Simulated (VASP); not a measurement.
Method: PBE GGA with D3 dispersion (Becke-Johnson damping), VASP's PBE PAW potentials (set 64) (plane waves; VASP).

VASP input:

**KPOINTS**
```
Automatic mesh
0
Gamma
12 12 1
0 0 0
```

KPOINTS_OPT:
```
k-points along high-symmetry lines
15
Line-mode
Reciprocal
  0.000000   0.000000   0.000000 ! GAMMA
  0.500000   0.000000   0.000000 ! M

  0.500000   0.000000   0.000000 ! M
  0.333333   0.333333   0.000000 ! K

  0.333333   0.333333   0.000000 ! K
  0.000000   0.000000   0.000000 ! GAMMA
```

**INCAR**
```
ALGO  =  Normal
DIPOL  =  0.5 0.5 0.5
EDIFF  =  1E-6
EFIELD  =  -0.1
ENCUT  =  400
GGA  =  PE
IDIPOL  =  3
ISIF  =  2
ISMEAR  =  0
ISYM  =  0
IVDW  =  12
LASPH  =  .TRUE.
LCHARG  =  .FALSE.
LDIPOL  =  .TRUE.
LMAXMIX  =  6
LORBIT  =  11
LREAL  =  .FALSE.
LVHAR  =  .TRUE.
LWAVE  =  .FALSE.
NELM  =  100
PREC  =  Accurate
SIGMA  =  0.05
SYSTEM  =  HfS2 monolayer
```

### POSCAR
```
HfS2 monolayer
1.0
  3.6160923954   0.0000000000   0.0000000000
 -1.8080461977   3.1316276771   0.0000000000
  0.0000000000   0.0000000000  19.0708521307
S Hf
2 1
Cartesian
  1.8080480057   1.0438748485   8.0837063732
 -0.0000018080   2.0877528286  10.9871457575
  1.8080461977   3.1316276771   9.5354260654
```

POTCAR, in this order: S Hf_pv (PBE.64 set). Program: vasp_std.

Output

OUTCAR:
```
 ion  position               nearest neighbor table
   1  0.667  0.333  0.424-   3 2.54   3 2.54   3 2.54
   2  0.333  0.667  0.576-   3 2.54   3 2.54   3 2.54
   3  0.000  0.000  0.500-   1 2.54   2 2.54   2 2.54   1 2.54   1 2.54   2 2.54
 Subroutine IBZKPT returns following result:
 Found     74 irreducible k-points:

 Following reciprocal coordinates:
            Coordinates               Weight
  0.000000  0.000000  0.000000      1.000000
  0.083333  0.000000  0.000000      2.000000
  0.000000  0.083333  0.000000      2.000000
 -0.083333  0.083333  0.000000      2.000000
  0.166667  0.000000  0.000000      2.000000
  0.000000  0.166667  0.000000      2.000000
 -0.166667  0.166667  0.000000      2.000000
  0.250000 -0.000000  0.000000      2.000000
  0.000000  0.250000  0.000000      2.000000
 -0.250000  0.250000  0.000000      2.000000
  0.333333 -0.000000  0.000000      2.000000
  0.000000  0.333333  0.000000      2.000000
 -0.333333  0.333333  0.000000      2.000000
  0.416667 -0.000000  0.000000      2.000000
  0.000000  0.416667  0.000000      2.000000
 -0.416667  0.416667  0.000000      2.000000
  0.500000 -0.000000  0.000000      1.000000
  0.000000  0.500000  0.000000      1.000000
  0.500000  0.500000  0.000000      1.000000
  0.083333  0.083333  0.000000      2.000000
 -0.083333  0.166667  0.000000      2.000000
 -0.166667  0.083333  0.000000      2.000000
  0.166667  0.083333  0.000000      2.000000
 -0.083333  0.250000  0.000000      2.000000
 -0.250000  0.166667  0.000000      2.000000
 -0.166667  0.250000  0.000000      2.000000
  0.083333  0.166667  0.000000      2.000000
  0.250000 -0.083333  0.000000      2.000000
  0.250000  0.083333  0.000000      2.000000
 -0.083333  0.333333  0.000000      2.000000
 -0.333333  0.250000  0.000000      2.000000
...
```

OSZICAR:
```
       N       E                     dE             d eps       ncg     rms          rms(c)
DAV:   1     0.960464693059E+02    0.96046E+02   -0.90020E+03  2820   0.904E+02
DAV:   2    -0.138904995804E+02   -0.10994E+03   -0.10821E+03  2851   0.187E+02
DAV:   3    -0.245847688402E+02   -0.10694E+02   -0.10665E+02  3060   0.586E+01
DAV:   4    -0.247580377327E+02   -0.17327E+00   -0.17299E+00  3149   0.896E+00
DAV:   5    -0.247633866146E+02   -0.53489E-02   -0.53474E-02  3118   0.146E+00    0.499E+01
DAV:   6    -0.230332700111E+02    0.17301E+01   -0.56918E+00  2885   0.120E+01    0.373E+01
DAV:   7    -0.230556537637E+02   -0.22384E-01   -0.25377E+00  3018   0.993E+00    0.819E+00
DAV:   8    -0.229209824883E+02    0.13467E+00   -0.62735E-01  2640   0.497E+00    0.250E+00
DAV:   9    -0.229202051890E+02    0.77730E-03   -0.59221E-02  3475   0.155E+00    0.901E-01
DAV:  10    -0.229196506280E+02    0.55456E-03   -0.62024E-03  3192   0.445E-01    0.299E-01
DAV:  11    -0.229193001674E+02    0.35046E-03   -0.11856E-03  3056   0.207E-01    0.176E-01
DAV:  12    -0.229192743528E+02    0.25815E-04   -0.11210E-04  3214   0.673E-02    0.129E-01
DAV:  13    -0.229193207688E+02   -0.46416E-04   -0.68128E-05  3074   0.401E-02    0.505E-02
DAV:  14    -0.229195067947E+02   -0.18603E-03   -0.92502E-05  2752   0.426E-02    0.258E-02
DAV:  15    -0.229196094927E+02   -0.10270E-03   -0.11942E-05  3067   0.171E-02    0.262E-02
DAV:  16    -0.229196895672E+02   -0.80074E-04   -0.14638E-05  2836   0.139E-02    0.695E-03
DAV:  17    -0.229196990490E+02   -0.94818E-05   -0.10745E-06  2517   0.441E-03    0.119E-02
DAV:  18    -0.229197283734E+02   -0.29324E-04   -0.19463E-06  2510   0.563E-03    0.444E-03
DAV:  19    -0.229197364629E+02   -0.80895E-05   -0.42722E-07  2482   0.311E-03    0.655E-03
DAV:  20    -0.229197529943E+02   -0.16531E-04   -0.80282E-07  2195   0.325E-03    0.143E-03
DAV:  21    -0.229197589698E+02   -0.59756E-05   -0.19209E-07  2314   0.150E-03    0.104E-03
DAV:  22    -0.229197626241E+02   -0.36542E-05   -0.12549E-07  2258   0.115E-03    0.690E-04
DAV:  23    -0.229197647649E+02   -0.21408E-05   -0.86645E-08  2314   0.906E-04    0.600E-04
DAV:  24    -0.229197651296E+02   -0.36468E-06   -0.11285E-08  2111   0.369E-04
   1 F= -.23607624E+02 E0= -.23607624E+02  d E =-.259506E-17
       N       E                     dE             ncg
```

### OUTCAR
```
------------------------ aborting loop because EDIFF is reached ----------------------------------------
 Edisp (eV)   -0.68786
  FORCE on cell =-STRESS in cart. coord.  units (eV):
  Direction    XX          YY          ZZ          XY          YZ          ZX
  --------------------------------------------------------------------------------------
  Total      -0.13117    -0.13118    -0.05086    -0.00001    -0.00002     0.00004
  in kB      -0.97311    -0.97318    -0.37729    -0.00009    -0.00017     0.00030
  external pressure =       -0.77 kB  Pullay stress =        0.00 kB
  volume of cell :      215.96
      direct lattice vectors                 reciprocal lattice vectors
     3.616092395  0.000000000  0.000000000     0.276541606  0.159661381  0.000000000
    -1.808046198  3.131627677  0.000000000     0.000000000  0.319322762  0.000000000
     0.000000000  0.000000000 19.070852131     0.000000000  0.000000000  0.052436042
  FREE ENERGIE OF THE ION-ELECTRON SYSTEM (eV)
  ---------------------------------------------------
  free  energy   TOTEN  =       -23.6076242330 eV

  energy  without entropy=      -23.6076242330  energy(sigma->0) =      -23.60762423

 total charge

# of ion       s       p       d       tot
------------------------------------------
    1        1.341   2.432   0.000   3.773
    2        1.342   2.429   0.000   3.771
    3        0.312   6.529   1.436   8.277
--------------------------------------------------
tot          2.995  11.389   1.436  15.820
```
(Selected blocks of OUTCAR.)

The cell holds a wide vacuum, so values per volume refer to the whole cell. The sign of EFIELD follows VASP, where electrons move along the field's direction.

The cell is a sheet with vacuum, built from a generated structure.
